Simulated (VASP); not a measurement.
Calculation: PBE GGA, VASP's PBE PAW potentials (set 64) (plane waves; VASP 6.6.1).

A VASP calculation is set up with these files.

**KPOINTS**
```
Automatic mesh
0
Gamma
9 9 9
0 0 0
```

### INCAR
```
! general
SYSTEM =NbAs
PREC   =Accurate
ENCUT  =300   ! plane-wave cut-off (eV)
LREAL  =.FALSE.
LASPH  =.TRUE.   ! aspherical one-centre terms

! electronic loop
EDIFF  =1E-6   ! SCF stop (eV)
NELM   =100   ! most electronic steps
ALGO   =Normal
LMAXMIX=4

! smearing
ISMEAR =0   ! Gaussian
SIGMA  =0.1   ! width (eV)

! functional
GGA    =PE

! ions
ISIF   =2

! output
LWAVE  =.FALSE.
LCHARG =.FALSE.
```

### POSCAR
```
NbAs
1
   -1.7622160000     1.7622160000     6.0036440000
    1.7622160000    -1.7622160000     6.0036440000
    1.7622160000     1.7622160000    -6.0036440000
Nb As
2 2
Direct
  0.7497200000   0.7497200000   0.0000000000
  0.4997200000   0.9997200000   0.5000000000
  0.1672800000   0.1672800000   0.0000000000
  0.9172800000   0.4172800000   0.5000000000
```

POTCAR, in this order: Nb_sv As (PBE.64 set). Program: vasp_std.

Output of the run:

### OSZICAR
```
       N       E                     dE             d eps       ncg     rms          rms(c)
DAV:   1     0.234881135528E+03    0.23488E+03   -0.14826E+04  3492   0.107E+03
DAV:   2    -0.129274641785E+02   -0.24781E+03   -0.24368E+03  4180   0.410E+02
DAV:   3    -0.334461410070E+02   -0.20519E+02   -0.20319E+02  5996   0.858E+01
DAV:   4    -0.345534901526E+02   -0.11073E+01   -0.11052E+01  4848   0.191E+01
DAV:   5    -0.345998737561E+02   -0.46384E-01   -0.46365E-01  5406   0.374E+00    0.106E+01
DAV:   6    -0.324614087773E+02    0.21385E+01   -0.12324E+01  4866   0.205E+01    0.285E+00
DAV:   7    -0.324536843588E+02    0.77244E-02   -0.49080E-01  5288   0.383E+00    0.184E+00
DAV:   8    -0.324421524936E+02    0.11532E-01   -0.68378E-02  4666   0.152E+00    0.389E-01
DAV:   9    -0.324416873711E+02    0.46512E-03   -0.95384E-03  5182   0.625E-01    0.212E-01
DAV:  10    -0.324417828527E+02   -0.95482E-04   -0.75432E-04  4282   0.273E-01    0.192E-02
DAV:  11    -0.324417754618E+02    0.73908E-05   -0.15928E-04  5854   0.612E-02    0.149E-02
DAV:  12    -0.324417688526E+02    0.66092E-05   -0.24310E-05  4896   0.391E-02    0.472E-03
DAV:  13    -0.324417683755E+02    0.47709E-06   -0.22654E-06  3500   0.979E-03
   1 F= -.32441768E+02 E0= -.32439241E+02  d E =-.505428E-02
```

OUTCAR:
```
------------------------ aborting loop because EDIFF is reached ----------------------------------------
  FORCE on cell =-STRESS in cart. coord.  units (eV):
  Direction    XX          YY          ZZ          XY          YZ          ZX
  --------------------------------------------------------------------------------------
  Total       -3.6680205     -3.6680205     -3.4880317      0.0000000      0.0000000      0.0000000
  in kB      -78.8041585    -78.8041585    -74.9372578      0.0000000      0.0000000      0.0000000
  external PRESSURE =     -77.5151916 kB  Pullay stress =       0.0000000 kB
  volume of cell :       74.57
      direct lattice vectors                 reciprocal lattice vectors
    -1.762216000  1.762216000  6.003644000     0.000000000  0.283733663  0.083282753
     1.762216000 -1.762216000  6.003644000     0.283733663  0.000000000  0.083282753
     1.762216000  1.762216000 -6.003644000     0.283733663  0.283733663  0.000000000
 POSITION                                       TOTAL-FORCE (eV/Angst)
 -----------------------------------------------------------------------------------
      0.00000      0.00000      9.00210        -0.000000      0.000000     -0.012510
      1.76222      0.00000      6.00028         0.000000     -0.000000     -0.012510
      0.00000      0.00000      2.00858        -0.000000     -0.000000      0.012510
      0.00000      1.76222      5.01040        -0.000000     -0.000000      0.012510
 -----------------------------------------------------------------------------------
    total drift:                                0.000000      0.000000     -0.000064
  FREE ENERGIE OF THE ION-ELECTRON SYSTEM (eV)
  ---------------------------------------------------
  free  energy   TOTEN  =       -32.4417683755 eV

  energy  without entropy=      -32.4367140949  energy(sigma->0) =      -32.43924124
```
(Selected blocks of OUTCAR.)

At this cut-off the stress carries a Pulay error, which pulls relaxed volumes low.

The structure is a computed database's NbAs entry with its cell scaled; how it stands against other phases isn't given here. The cell was not relaxed at this level, so the large negative pressure belongs to a stretched cell and isn't all Pulay error.
